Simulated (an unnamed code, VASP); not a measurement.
**Zr16H3C: VASP beside the unnamed code**

Aim: how closely do two programs agree when they are given the same cell, functional and k mesh? Of the first pair: The structure shown is the start of the unnamed-code relaxation below; VASP solves that cell, so the two are compared at the walk's first step.

Main program and level: unnamed code; plane waves, with VASP 6.6.1 beside it; PBE.

### Step 1. The starting structure

The cell holds 20 atoms: 3 H, 1 C and 16 Zr. Cell: a = 6.460 Å, b = 6.460 Å, c = 24.365 Å, α = 90.0°, β = 90.0°, γ = 60.0°. It derives from Zr. As first built, before any earlier steps moved the atoms or strained the cell (in the runner's words): kind adsorbate; added CH3; site fcc; coverage_ml 0.25; cell 2x2; faces one. Vacuum lies along c.

### Step 2. The unnamed code: relaxation, PBE

The unnamed code runs on its default PAW (the set named soft_2) files.

The two programs are compared at the cell with which this relaxation starts, whose forces are those of its first step.

Contents of input.yaml:

```yaml
crystal:
  lattice:
    - [6.46, 0.0, 0.0]
    - [3.23, 5.5945241084, 0.0]
    - [0.0, 0.0, 24.365]
  atoms:
    - { symbol: H, position: [0.327723647, 0.166666667, 0.692181408] }
    - { symbol: H, position: [0.010540702, 0.325750797, 0.692181408] }
    - { symbol: H, position: [0.169992295, 0.007582537, 0.692181408] }
    - { symbol: C, position: [0.169362378, 0.166666667, 0.677406115] }
    - { symbol: Zr, position: [0.0, 0.0, 0.626103017] }
    - { symbol: Zr, position: [0.5, 0.0, 0.626103017] }
    - { symbol: Zr, position: [0.0, 0.5, 0.626103017] }
    - { symbol: Zr, position: [0.5, 0.5, 0.626103017] }
    - { symbol: Zr, position: [0.833333333, 0.333333333, 0.520008208] }
    - { symbol: Zr, position: [0.333333333, 0.333333333, 0.520008208] }
    - { symbol: Zr, position: [0.833333333, 0.833333333, 0.520008208] }
    - { symbol: Zr, position: [0.333333333, 0.833333333, 0.520008208] }
    - { symbol: Zr, position: [0.0, 0.0, 0.4139134] }
    - { symbol: Zr, position: [0.5, 0.0, 0.4139134] }
    - { symbol: Zr, position: [0.0, 0.5, 0.4139134] }
    - { symbol: Zr, position: [0.5, 0.5, 0.4139134] }
    - { symbol: Zr, position: [0.833333333, 0.333333333, 0.307818592] }
    - { symbol: Zr, position: [0.333333333, 0.333333333, 0.307818592] }
    - { symbol: Zr, position: [0.833333333, 0.833333333, 0.307818592] }
    - { symbol: Zr, position: [0.333333333, 0.833333333, 0.307818592] }
kpoints:
  mp_grid: { grid: [6, 6, 1] }
scf:
  occupations: { method: fermi_dirac, width: 0.05 }
  n_extra_bands: 16
hamiltonian:
  xc: pbe
  pseudopotentials: { kind: paw }
output:
  forces: true
  write_potential: true
  volumetric_format: []
efield:
  axis: 3
  dipole_correction: true
relax:
  f_tol: 0.03
  max_steps: 45
  constraints: [{ sites: [12, 13, 14, 15, 16, 17, 18, 19] }]
```

Command:

```bash
dft run input.yaml --threads 8 --pin off --max-ram 20480MiB --backend cpu --events-out ev --progress --plain --runs-dir out
```

Numbers of over 12 decimals in the logs are rounded to 6 here.

The program printed:

```text
scf.n_extra_bands = 16 over 100 filled bands (N_el = 199.0): the run solves 116 bands
Engine: dft, aarch64-unknown-linux-gnu
Pseudopotentials: kind: paw
Pseudopotential: H, paw, valence charge 1, recommended cutoff 420 eV (normal), H.paw
Pseudopotential: C, paw, valence charge 4, recommended cutoff 420 eV (normal), C.paw
Pseudopotential: Zr, paw, valence charge 12, recommended cutoff 420 eV (normal), Zr.paw
Functional definition: PBE
  parameter kappa = 0.804
  parameter beta = 0.066725
  exchange = pbe_x(kappa = kappa, mu = beta*pi^2/3)
  correlation = pbe_c(beta = beta)
Crystal: 20 atoms, lattice volume = 880.566 Å³
Basis set: ecut = 420 eV, 17241 PW (Γ), exchange–correlation on 90×90×360 points (8 copies of the dense FFT grid, shifted against one another)
Bands: 116, of which v1, the nominal top of the filled ones, is band 100 counted from 1 (99 counted from 0)
Symmetry: 1 space group operations
Space group: P1 (ITA 1), of the structure as read, at distance tolerance 9.6e-5 Å
k-points: 20 of 36 (time reversal used)
Non-local potential: H, projectors of the file, l = 0: 2, l = 1: 1
Non-local potential: C, projectors of the file, l = 0: 2, l = 1: 2, l = 2: 1
Non-local potential: Zr, projectors of the file, l = 0: 3, l = 1: 2, l = 2: 2, l = 3: 2
PAW form: soft (Blöchl's): semilocal exchange-correlation on the pseudo side does not see the compensation charge
PAW one-centre angular grid: H, 110 points (default); XC on 64 Gauss nodes
PAW one-centre angular grid: C, 110 points (default); XC on 64 Gauss nodes
PAW one-centre angular grid: Zr, 590 points (default); XC on 64 Gauss nodes
Initial density: superposition of atomic densities (neutral atoms: chi_scale 0, normalization atom), corrected by the library's trained network
Initial wavefunctions: pseudopotential atomic-orbital guess
Functional: x = pbe(κ = 0.804, μ = 0.219515), c = pbe(β = 0.066725)
SCF iter   1: F=—  HF=-67232.641699 eV  |F-HF|=—  |Δ(HF+E_count)|=         —  Δρ=5.20e-3  dr2=1.57e0  ethr=1.77e-3  p=0.166 e·Å  D=3.41e-2 V/Å  ΔV_dip=-0.83 eV  dr2_dipole=4.85e-1  V_vac-E_F(+/−)=3.34/4.18 eV  ⟨swp⟩=8.5  Hψ=11086  notcnv=0
efield: sawtooth ramp at fractional position 0.9500 (placed from the atoms, in the widest stretch of the axis that holds none; the zero of the levels goes with the place), width 0.1000; the density the first Hamiltonian is built on has a dipole p = 0.166 e·Å; the dipole correction subtracts the counter field D = 3.41e-2 V/Å, which shifts the + side's vacuum level by -0.83 eV against the − side's; the planar-averaged density in the ramp window peaks in size at 7.3e-5 e/Å³
preconditioner: auto → LDOS  [metal: Δε(μ)=0.011 eV  Ē_g=2.615 eV  σ=0.050 eV  W_gap=0.05  n_scr=148 (ndim 8)  ℏωp=10.4 eV  f_vac=0.486  D(μ)=26.24/eV (n_scr^D=192)  β→1.0]
SCF iter   2: F=—  HF=-67232.598627 eV  |F-HF|=—  |Δ(HF+E_count)|=   4.31e-2  Δρ=1.54e-3  dr2=7.08e-2  ethr=7.89e-4  p=0.103 e·Å  D=2.12e-2 V/Å  ΔV_dip=-0.52 eV  dr2_dipole=4.09e-3  V_vac-E_F(+/−)=3.64/4.16 eV  ⟨swp⟩=2.0  Hψ=2904  notcnv=0
SCF iter   3: F=—  HF=-67232.601035 eV  |F-HF|=—  |Δ(HF+E_count)|=   2.41e-3  Δρ=4.72e-4  dr2=7.75e-3  ethr=3.56e-5  p=0.103 e·Å  D=2.12e-2 V/Å  ΔV_dip=-0.52 eV  dr2_dipole=2.49e-3  V_vac-E_F(+/−)=3.68/4.20 eV  ⟨swp⟩=2.0  Hψ=3287  notcnv=0
SCF iter   4: F=—  HF=-67232.600746 eV  |F-HF|=—  |Δ(HF+E_count)|=   2.89e-4  Δρ=1.87e-4  dr2=1.00e-3  ethr=3.90e-6  p=0.099 e·Å  D=2.04e-2 V/Å  ΔV_dip=-0.50 eV  dr2_dipole=6.55e-6  V_vac-E_F(+/−)=3.70/4.20 eV  ⟨swp⟩=2.0  Hψ=3060  notcnv=0
SCF iter   5: F=—  HF=-67232.600734 eV  |F-HF|=—  |Δ(HF+E_count)|=   1.13e-5  Δρ=6.09e-5  dr2=9.46e-5  ethr=5.04e-7  p=0.099 e·Å  D=2.04e-2 V/Å  ΔV_dip=-0.50 eV  dr2_dipole=8.14e-6  V_vac-E_F(+/−)=3.71/4.20 eV  ⟨swp⟩=2.0  Hψ=2945  notcnv=0
SCF iter   6: F=-67232.600738 eV  HF=-67232.600745 eV  |F-HF|=7.05e-6  |Δ(HF+E_count)|=   1.09e-5  Δρ=2.00e-5  dr2=1.17e-5  ethr=1.13e-8  p=0.099 e·Å  D=2.03e-2 V/Å  ΔV_dip=-0.50 eV  dr2_dipole=5.17e-7  V_vac-E_F(+/−)=3.71/4.20 eV  ⟨swp⟩=13.3  Hψ=24877  notcnv=0
WARN: efield: at this solve's end the planar-averaged density reaches 1.54e-5 e/Å³ inside the ramp window [0.9090, 0.0910] (bound 1e-5 e/Å³); the window's nearer edge stands 5.28 Å from this solve's nearest atom along the axis. Its work functions, free energy, forces, stress, dipole, levels and responses can be off, and this figure does not tell by how much. A short vacuum, a low `basis.ecutwfc` or `basis.ecutrho_ratio` and negative occupations (`scf.occupations.method`) can put density there. See the manual's quickstart, § The vacuum guard
SCF 1 converged in 6 iterations: F = -67232.600738 eV  dr2 = 1.17e-5
  greatest PAW one-centre occupation: 0.996 electrons in one spin orbital (limit 2), on the Zr atom at site 18 (counted from 0), in its partial waves of l = 0
[...]
E sigma→0 (E₀):  -67233.841523 eV
Entropy (-TS):   -0.230334 eV (-11.517 meV/atom)
Fermi energy:    3.954362 eV
Dipole field:    D = 0.022875 V/Å  (p = 0.111315 e·Å, saw-weighted, corrected)
Work function:   Φ+ = 3.6130 eV   Φ− = 4.1702 eV
Levels:          The Fermi level and band energies are counted from a zero that moves with the ramp; work functions are not
Vacuum region:   at the solve's end the planar-averaged density reaches 1.49e-5 e/Å³ inside the ramp window [0.9090, 0.0910] (bound 1e-5 e/Å³); by the running means of the window's planes the mean density over a ramp is at most 1.48e-5 e/Å³, which is held to the bound (the quickstart, § The vacuum guard, A window that rings)
--- Per-component energies (eV) ---
  E_band       = -3504.723538
  E_kinetic    = 5436.120811
  E_local      = -139036.020740  (includes V_loc(G=0)·N_el)
  E_nonlocal   = 1323.875421
  E_hartree    = 66598.515492
  E_xc         = -2647.730462
  E_vxc        = -3130.515914  (∫ρ·V_xc dr)
  E_paw        = -47367.020356  (= ΣΔE_a)
  E_vpaw       = -1297.887081  (= ΣTr[D̂ρ^β])
  E_aug_tail   = -0.003525  (compensation charges beyond the density's cutoff)
  E_efield     = 0.001273  (sawtooth field / dipole correction)
  E_vefield    = 2.690494  (∫n·V_field dr)
  E_ewald      = 48458.535730
  E_smearing   = -0.230334  (= −TS)
  E_closure    = 0.000000  (closes the sum)
  Σ components = -67233.956690   (vs F -67233.956690, Δ=0.00e0)
--- Forces (eV/Å), atoms counted from 1 ---
  atom   1  H     -0.00257465     0.00171122    -0.00232189
  atom   2  H      0.00062136    -0.00140148    -0.00001187
  atom   3  H      0.00148174     0.00018915     0.00020794
  atom   4  C     -0.00198723     0.00040898     0.00451626
  atom   5  Zr    -0.00076350    -0.00713325    -0.00118982
  atom   6  Zr    -0.00497181     0.00494325    -0.00120965
  atom   7  Zr     0.00492134     0.00202631    -0.00089067
  atom   8  Zr     0.00379965    -0.00111063     0.00218154
  atom   9  Zr    -0.00051148     0.00161323    -0.00280870
  atom  10  Zr    -0.00187993    -0.00224511    -0.00094716
  atom  11  Zr     0.00369575    -0.00114786    -0.00041190
  atom  12  Zr    -0.00137641     0.00191567    -0.00120349
  atom  13  Zr     0.02087500     0.01143779    -0.49849370
  atom  14  Zr    -0.02095347     0.01245196    -0.49777629
  atom  15  Zr    -0.00006206    -0.02383771    -0.49860044
  atom  16  Zr    -0.00003380     0.00008958    -0.53768236
  atom  17  Zr    -0.00607839     0.00348666     0.52185214
  atom  18  Zr     0.00601082     0.00370895     0.52194945
  atom  19  Zr     0.00001943    -0.00004764     0.47085585
  atom  20  Zr    -0.00025269    -0.00706077     0.52200637
  max |Σ_I F_I| component: 2.16e-5 eV/Å
--- Band table (eV; the first three rows and the last of 20) ---
  k-point 0: bands = [... 96 lower, 4.0360, 4.2806, 4.4845, 4.5802, 4.5803, 4.6223, 4.7950, 4.7954, ... 12 higher]
  k-point 1: bands = [... 96 lower, 4.0094, 4.2107, 4.2907, 4.3659, 4.3945, 4.4222, 4.5891, 4.6275, ... 12 higher]
  k-point 2: bands = [... 96 lower, 3.8506, 3.8835, 3.9691, 3.9897, 4.0528, 4.1004, 4.2255, 4.3056, ... 12 higher]
  k-point 19: bands = [... 96 lower, 3.6332, 3.6495, 3.6777, 3.7206, 3.8119, 3.8935, 3.9942, 4.1270, ... 12 higher]
--- Relaxed structure (10 steps of the walk, 9 accepted, 0 SCFs on fresh bases) ---
  F+E_penalty+E_count = -67233.95669019 eV   max|allowed force component| = 7.133e-3 eV/Å
  atoms:
    - { symbol: H, position: [0.346311, 0.076832, 0.716737] }
    - { symbol: H, position: [0.077128, 0.346105, 0.716725] }
    - { symbol: H, position: [0.077031, 0.076942, 0.716726] }
    - { symbol: C, position: [0.166833, 0.166621, 0.696570] }
    - { symbol: Zr, position: [-0.00214512, -0.00172947, 0.625599] }
    - { symbol: Zr, position: [0.504102, -0.00209337, 0.625614] }
    - { symbol: Zr, position: [-0.00214678, 0.503938, 0.625597] }
    - { symbol: Zr, position: [0.499826, 0.500051, 0.621818] }
    - { symbol: Zr, position: [0.838005, 0.330963, 0.523407] }
    - { symbol: Zr, position: [0.330907, 0.331019, 0.523418] }
    - { symbol: Zr, position: [0.833258, 0.833357, 0.522592] }
    - { symbol: Zr, position: [0.330964, 0.838057, 0.523421] }
    - { symbol: Zr, position: [0.0, 0.0, 0.413913] }
    - { symbol: Zr, position: [0.500000, 0.0, 0.413913] }
    - { symbol: Zr, position: [-2.7755575615628914e-17, 0.5, 0.413913] }
    - { symbol: Zr, position: [0.500000, 0.5, 0.413913] }
    - { symbol: Zr, position: [0.833333, 0.333333333, 0.307818592] }
    - { symbol: Zr, position: [0.333333, 0.333333333, 0.307818592] }
    - { symbol: Zr, position: [0.833333, 0.833333333, 0.307818592] }
    - { symbol: Zr, position: [0.333333, 0.833333333, 0.307818592] }
```

Wall time 5.6 min (8 threads of Arm Neoverse V1, shared host); peak memory 4.3 GiB.

(Continued in part 2 of 3.)

[Lines on the potential files, build, host, timing and source positions are cut from VASP's logs without a mark.]

[Logs are printed without paths, hosts, clocks, repeated set-up lines and the standing remarks that a program may print on its own settings, such as how far it seeks lower states.]

[Hosts, paths, dates, database ids (printed as entryN), source tags and the programs' standing remarks are cut or masked in the printed files.]

[VASP runs that did not converge can be left out without a line of their own.]
